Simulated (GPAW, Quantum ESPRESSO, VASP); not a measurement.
## Code comparison for AuZn (Cm, 2 atoms in the cell)

Self-consistent single point.

```xyz
2
Lattice="3.1500 0.0000 0.0000 0.0000 3.1500 0.0000 0.0000 0.0000 3.1500" Properties=species:S:1:pos:R:3 pbc="T T T"
Zn     1.5861     1.5864     1.5785
Au    -0.0111    -0.0114    -0.0035
```

All programs got the same cell, k-point mesh and kind of occupations (in GPAW's words: kpts = 6 6 6; mesh shift (steps) = 0 0 0; occupations.name = fermi-dirac; occupations.width = 0.136 eV); potentials, basis and cutoffs are each program's usual ones.

```csv
code,model,pressure (GPa),largest force (eV/Å),cutoff
GPAW,"PBE, GPAW PAW datasets PBE (gpaw-data 1.0.1)",5.04,0.122,850 eV
Quantum ESPRESSO,"PBE, GBRV 1.5 ultrasoft (PBE) pseudopotentials",4.08,0.120,50 Ry
VASP,"PBE, VASP's PBE PAW potentials (set 64)",4.29,0.118,300 eV
```

The spread over the programs that give each value: pressure within 0.96 GPa.

The starting cell has typed, rounded lattice constants, without a prior relaxation at this level. Its atoms were displaced at random from the sites of space group no. 221. On GPAW's run: Spin-orbit coupling is off. In the base run, with a pressure of about 5 GPa the cell is away from its equilibrium volume at this level. Without a gap this mesh is coarse (it stands for a supercell whose shortest vector is 19 Å).

Q: Why do the programs differ, and what cannot be compared?

A: Differences of this kind can come from the potentials, where these differ, and from what each basis and cutoff leave unconverged. The valence holds different numbers of electrons (GPAW 23, Quantum ESPRESSO 31, VASP 23). The zero of total energies and Fermi levels follows the potentials and each program's conventions, so they are not compared here. The programs reduce the same mesh by symmetry to different extents, which changes the work and not the result.

The shared mesh is coarse (it stands for a supercell whose shortest vector is 19 Å), so the values are not converged in it.

VASP's run is marked for a possible Pulay error in its stress at this cutoff; no cutoff test was made.

Left out of this page: unnamed code, CP2K, Elk and SIESTA (not drawn, or without a comparable value); ABINIT and FLEUR (with a known weakness of the program).

Keys are those of the unnamed code.
